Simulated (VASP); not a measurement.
An input for the unnamed code (written as the equivalent of a VASP run, and not itself run):

Unnamed-code input:
```yaml
crystal:
  lattice:
    - [0.0000000, 2.1694400, 2.1694400]
    - [2.1694400, 0.0000000, 2.1694400]
    - [2.1694400, 2.1694400, 0.0000000]
  atoms:
    - { symbol: Zn, position: [0.0000000, 0.0000000, 0.0000000] }
    - { symbol: O, position: [0.5000000, 0.5000000, 0.5000000] }
kpoints:
  mp_grid: { grid: [9, 9, 9] }
hamiltonian:
  xc: r2scan
  pseudopotentials: { kind: paw }
scf:
  occupations: { method: gaussian, width: 0.05 }
  max_iter: 100
relax:
  max_steps: 60
  f_tol: 0.01
  cell: {}
output: { forces: true, stress: true, eigenvalues: true }
```

Q: Write the VASP files for the same calculation (r2SCAN).

A: This is not unique; one that fits is 
### INCAR
```
SYSTEM = ZnO
PREC = Accurate
ENCUT = 520
EDIFF = 1E-6
NELM = 100
ALGO = Normal
LREAL = .FALSE.
LASPH = .TRUE.
ISMEAR = 0
SIGMA = 0.05
METAGGA = R2SCAN
LMIXTAU = .TRUE.
LMAXMIX = 4
LWAVE = .FALSE.
LCHARG = .FALSE.
IBRION = 2
ISIF = 3
NSW = 60
EDIFFG = -0.01
```

File POSCAR:
```
ZnO
1
    0.0000000000     2.1694400000     2.1694400000
    2.1694400000     0.0000000000     2.1694400000
    2.1694400000     2.1694400000     0.0000000000
Zn O
1 1
Direct
  0.0000000000   0.0000000000   0.0000000000
  0.5000000000   0.5000000000   0.5000000000
```

KPOINTS:
```
Automatic
0
G
  9 9 9
0 0 0
```

POTCAR, in this order: Zn O (PBE.64 set). Program: vasp_std.

The two are equivalent in intent, not identical: each code has its own PAW files, so the cut-off isn't converted (ENCUT is set for VASP's; basis.ecutwfc is left out, and the unnamed code then takes the one that its files recommend); the unnamed code stops its SCF on the density residual and VASP on the energy change (EDIFF).

The structure comes from a computed database's ZnO entry (Fm-3m); how it stands against other phases isn't given here. This run relaxes it. Symmetry was kept, so distortions that lower it aren't found.
